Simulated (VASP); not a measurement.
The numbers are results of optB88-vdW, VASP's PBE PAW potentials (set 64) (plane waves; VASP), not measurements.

A VASP calculation is set up with these files.

### POSCAR
```
Be2C
1
    0.0000000000     2.1548231991     2.1548231991
    2.1548231991     0.0000000000     2.1548231991
    2.1548231991     2.1548231991    -0.0000000000
Be C
2 1
Direct
  0.2500000000   0.2500000000   0.2500000000
  0.7500000000   0.7500000000   0.7500000000
  1.0000000000   1.0000000000   1.0000000000
```

**INCAR**
```
AGGAC = 0.0
ALGO = Normal
EDIFF = 1E-6
EDIFFG = -0.02
ENCUT = 520
GGA = BO
IBRION = 2
ISIF = 3
ISMEAR = 0
LASPH = T
LCHARG = F
LREAL = F
LUSE_VDW = T
LWAVE = F
NELM = 100
NSW = 60
PARAM1 = 0.1833333333
PARAM2 = 0.22
PREC = Accurate
SIGMA = 0.05
SYSTEM = Be2C
```

**KPOINTS**
```
Automatic mesh
0
Gamma
8 8 8
0 0 0
```

POTCAR, in this order: Be C (PBE.64 set). Program: vasp_std.

The run wrote:

File OUTCAR:
```
 ion  position               nearest neighbor table
   1  0.250  0.250  0.250-   3 1.87   3 1.87   3 1.87   3 1.87   2 2.15   2 2.15   2 2.15   2 2.15
                             2 2.15   2 2.15
   2  0.750  0.750  0.750-   3 1.87   3 1.87   3 1.87   3 1.87   1 2.15   1 2.15   1 2.15   1 2.15
                             1 2.15   1 2.15
   3  0.000  0.000  0.000-   2 1.87   2 1.87   2 1.87   1 1.87   2 1.87   1 1.87   1 1.87   1 1.87
  LATTYP: Found a face centered cubic cell.
 ALAT       =     4.3096463982
 Subroutine PRICEL returns:
 Original cell was already a primitive cell.
 Subroutine GETGRP returns: Found 48 space group operations
The static configuration has the point symmetry O_h .
The dynamic configuration has the point symmetry O_h .
 Subroutine INISYM returns: Found 48 space group operations
 Subroutine IBZKPT returns following result:
 Found     29 irreducible k-points:

 Following reciprocal coordinates:
            Coordinates               Weight
  0.000000  0.000000  0.000000      1.000000
  0.125000  0.000000  0.000000      8.000000
  0.250000  0.000000  0.000000      8.000000
  0.375000  0.000000  0.000000      8.000000
  0.500000  0.000000  0.000000      4.000000
  0.125000  0.125000  0.000000      6.000000
  0.250000  0.125000  0.000000     24.000000
  0.375000  0.125000  0.000000     24.000000
  0.500000  0.125000  0.000000     24.000000
 -0.375000  0.125000  0.000000     24.000000
 -0.250000  0.125000  0.000000     24.000000
 -0.125000  0.125000  0.000000     12.000000
  0.250000  0.250000  0.000000      6.000000
  0.375000  0.250000  0.000000     24.000000
  0.500000  0.250000  0.000000     24.000000
 -0.375000  0.250000  0.000000     24.000000
 -0.250000  0.250000  0.000000     12.000000
  0.375000  0.375000  0.000000      6.000000
  0.500000  0.375000  0.000000     24.000000
 -0.375000  0.375000  0.000000     12.000000
  0.500000  0.500000  0.000000      3.000000
  0.375000  0.250000  0.125000     24.000000
  0.500000  0.250000  0.125000     48.000000
 -0.375000  0.250000  0.125000     24.000000
  0.500000  0.375000  0.125000     24.000000
 -0.375000  0.375000  0.125000     48.000000
 -0.250000  0.375000  0.125000     24.000000
 -0.375000  0.500000  0.125000     12.000000
 -0.250000  0.500000  0.250000      6.000000
   k-points           NKPTS =     29   k-points in BZ     NKDIM =     29   number of bands    NBANDS=      8
   number of dos      NEDOS =    301   number of ions     NIONS =      3
   total plane-waves  NPLWV =  13824
   dimension x,y,z NGX =    24 NGY =   24 NGZ =   24
   dimension x,y,z NGXF=    48 NGYF=   48 NGZF=   48
   ions per type =               2   1
   PREC   = accura    normal or accurate (medium, high low for compatibility)
   ISTART =      0    job   : 0-new  1-cont  2-samecut
   ICHARG =      2    charge: 1-file 2-atom 10-const
   ISPIN  =      1    spin polarized calculation?
   LNONCOLLINEAR =      F non collinear calculations
   LSORBIT =      F    spin-orbit coupling
   INIWAV =      1    electr: 0-lowe 1-rand  2-diag
   ENCUT  =  520.0 eV  38.22 Ry    6.18 a.u.   5.67  5.67  5.67*2*pi/ulx,y,z
   NELM   =    100;   NELMIN=  2; NELMDL= -5     # of ELM steps
   EDIFF  = 0.1E-05   stopping-criterion for ELM
   LREAL  =      F    real-space projection
   NLSPLINE    = F    spline interpolate recip. space projectors
   LMAXMIX     =    2 max onsite mixed and CHGCAR
   VOSKOWN=      0    Vosko Wilk Nusair interpolation
   EDIFFG = -.2E-01   stopping-criterion for IOM
   NSW    =     60    number of steps for IOM
   NBLOCK =      1;   KBLOCK =     60    inner block; outer block
   IBRION =      2    ionic relax: 0-MD 1-quasi-New 2-CG
   NFREE  =      1    steps in history (QN), initial steepest desc. (CG)
   ISIF   =      3    stress and relaxation
   ISYM   =      2    0-nonsym 1-usesym 2-fastsym
...
```

File OSZICAR:
```
       N       E                     dE             d eps       ncg     rms          rms(c)
DAV:   1     0.868198953854E+01    0.86820E+01   -0.42207E+03   464   0.939E+02
DAV:   2    -0.162032082001E+02   -0.24885E+02   -0.22977E+02   768   0.128E+02
DAV:   3    -0.166126842409E+02   -0.40948E+00   -0.39795E+00   560   0.178E+01
DAV:   4    -0.166140916447E+02   -0.14074E-02   -0.14074E-02   728   0.109E+00
DAV:   5    -0.166140929524E+02   -0.13076E-05   -0.13076E-05   560   0.197E-02    0.589E+00
DAV:   6    -0.153871892029E+02    0.12269E+01   -0.52116E+00   520   0.131E+01    0.218E+00
DAV:   7    -0.153413868326E+02    0.45802E-01   -0.17369E-01   664   0.324E+00    0.127E+00
DAV:   8    -0.153355843592E+02    0.58025E-02   -0.14049E-02   480   0.158E+00    0.182E-01
DAV:   9    -0.153356170285E+02   -0.32669E-04   -0.56764E-05   728   0.785E-02    0.152E-01
DAV:  10    -0.153356895306E+02   -0.72502E-04   -0.24200E-04   504   0.151E-01    0.210E-02
DAV:  11    -0.153356786405E+02    0.10890E-04   -0.56236E-05   528   0.433E-02    0.509E-03
DAV:  12    -0.153356790489E+02   -0.40842E-06   -0.16562E-06   496   0.138E-02
   1 F= -.15335679E+02 E0= -.15335679E+02  d E =-.153357E+02
       N       E                     dE             d eps       ncg     rms          rms(c)
DAV:   1    -0.153425092831E+02   -0.68306E-02   -0.10517E-01   560   0.302E+00    0.354E-01
DAV:   2    -0.153389813341E+02    0.35279E-02   -0.14698E-02   472   0.755E-01    0.905E-02
DAV:   3    -0.153388586205E+02    0.12271E-03   -0.85942E-04   624   0.225E-01    0.291E-02
DAV:   4    -0.153388305584E+02    0.28062E-04   -0.27560E-05   488   0.476E-02    0.671E-03
DAV:   5    -0.153388280091E+02    0.25493E-05   -0.57577E-06   536   0.144E-02    0.164E-03
DAV:   6    -0.153388281780E+02   -0.16891E-06   -0.13813E-07   232   0.468E-03
   2 F= -.15338828E+02 E0= -.15338828E+02  d E =-.314913E-02
       N       E                     dE             d eps       ncg     rms          rms(c)
DAV:   1    -0.153391485835E+02   -0.32057E-03   -0.39300E-03   560   0.589E-01    0.683E-02
DAV:   2    -0.153390162540E+02    0.13233E-03   -0.54572E-04   472   0.146E-01    0.176E-02
DAV:   3    -0.153390150278E+02    0.12263E-05   -0.32408E-05   624   0.437E-02    0.565E-03
DAV:   4    -0.153390168718E+02   -0.18440E-05   -0.99436E-07   264   0.923E-03    0.124E-03
DAV:   5    -0.153390171681E+02   -0.29628E-06   -0.17578E-07   232   0.341E-03
   3 F= -.15339017E+02 E0= -.15339017E+02  d E =-.333812E-02
```

OUTCAR:
```
------------------------ aborting loop because EDIFF is reached ----------------------------------------
  FORCE on cell =-STRESS in cart. coord.  units (eV):
  Direction    XX          YY          ZZ          XY          YZ          ZX
  --------------------------------------------------------------------------------------
  Total        0.0010196      0.0010196      0.0010196     -0.0000000     -0.0000000      0.0000000
  in kB        0.0803247      0.0803247      0.0803247     -0.0000000     -0.0000000      0.0000000
  external PRESSURE =       0.0803247 kB  Pullay stress =       0.0000000 kB
  volume of cell :       20.34
      direct lattice vectors                 reciprocal lattice vectors
    -0.000000000  2.166441758  2.166441758    -0.230793188  0.230793188  0.230793188
     2.166441758 -0.000000000  2.166441758     0.230793188 -0.230793188  0.230793188
     2.166441758  2.166441758 -0.000000000     0.230793188  0.230793188 -0.230793188
  FREE ENERGIE OF THE ION-ELECTRON SYSTEM (eV)
  ---------------------------------------------------
  free  energy   TOTEN  =       -15.3390171681 eV

  energy  without entropy=      -15.3390171681  energy(sigma->0) =      -15.33901717

 reached required accuracy - stopping structural energy minimisation
```
(Selected blocks of OUTCAR.)

CONTCAR:
```
Be2C
   1.00000000000000
    -0.0000000000000000    2.1664417575014663    2.1664417575014663
     2.1664417575014663   -0.0000000000000000    2.1664417575014663
     2.1664417575014663    2.1664417575014663   -0.0000000000000000
  Be              C
     2     1
Direct
     0.2500000000000000    0.2500000000000000    0.2500000000000000
     0.7500000000000000    0.7500000000000000    0.7500000000000000
     0.0000000000000000    0.0000000000000000    0.0000000000000000
```

OUTCAR:
```
 val. band max:        7.6297680393   @ k =   0.0000   0.0000   0.0000

 cond. band min:       9.0450528901   @ k =   0.5000   0.5000   0.0000


 Fermi energy:         7.8708692649

 k-point     1 :       0.0000    0.0000    0.0000
  band No.  band energies     occupation
      1      -7.2671      2.00000
      2       7.6298      2.00000
      3       7.6298      2.00000
      4       7.6298      2.00000
      5      11.8635      0.00000
      6      11.8635      0.00000
      7      11.8635      0.00000
      8      14.5739      0.00000

 k-point     2 :       0.1250    0.0000    0.0000
  band No.  band energies     occupation
      1      -7.0206      2.00000
      2       5.8030      2.00000
      3       7.1989      2.00000
      4       7.1989      2.00000
      5      12.4926      0.00000
      6      12.4926      0.00000
      7      12.9471      0.00000
      8      15.1368      0.00000

 k-point     3 :       0.2500    0.0000    0.0000
  band No.  band energies     occupation
      1      -6.2992      2.00000
      2       2.8984      2.00000
      3       6.4878      2.00000
      4       6.4878      2.00000
      5      13.2144      0.00000
      6      13.2144      0.00000
      7      13.9243      0.00000
      8      16.3821      0.00000

 k-point     4 :       0.3750    0.0000    0.0000
  band No.  band energies     occupation
      1      -5.2154      2.00000
      2       0.3411      2.00000
      3       5.9946      2.00000
      4       5.9946      2.00000
      5      13.0092      0.00000
      6      13.0092      0.00000
      7      14.5266      0.00000
      8      17.2982      0.00000

 k-point     5 :       0.5000    0.0000    0.0000
  band No.  band energies     occupation
      1      -4.4517      2.00000
      2      -0.9319      2.00000
      3       5.8271      2.00000
      4       5.8271      2.00000
      5      12.7846      0.00000
      6      12.7846      0.00000
      7      14.7617      0.00000
...
```

The compound is Be2C in the antifluorite structure. This run relaxes it. Symmetry was kept, so distortions that lower it aren't found. The start is the result of an earlier pass.
